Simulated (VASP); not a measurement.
## SrTe (relaxed from the CsCl type structure, space group Pm-3m): computed properties

Level of theory: PBEsol GGA, VASP's PBE PAW potentials (set 64) (plane waves; VASP).

| Item | Result |
|---|---|
| space group | Pm-3m (221) |
| cell | a = b = c = 4.023 Å, α = β = γ = 90.00° |
| volume per atom | 32.56 Å³/atom |
| band gap (over mesh and band path) | 0.29 eV |
| smallest direct gap (over mesh and band path) | 0.29 eV |
| band-edge character | direct, M to M |
| density | 5.49 g/cm³ |

SrTe has the cubic space group Pm-3m (No. 221), the CsCl type structure, Pearson symbol cP2. Lattice parameters: a = 4.0233 Å, b = 4.0233 Å, c = 4.0233 Å, α = 90.00°, β = 90.00°, γ = 90.00°. Sr on 1a is surrounded by 8 Te at 3.484 Å (cubic). Te on 1b has 8 Sr at 3.484 Å (cubic). (Neighbours: up to the widest gap in distance over summed covalent radii, below 1.35, at either atom; cation-cation and far metal-metal contacts left out.)

Unless said otherwise, spin-orbit coupling is left out, though it shifts the bands of the heavy elements here.

The structure was generated: SrTe was put into the CsCl type type (Pm-3m), which need not be its known phase. It was relaxed first, which changed the volume by -20 %. Symmetry was kept, so distortions that lower it aren't found.
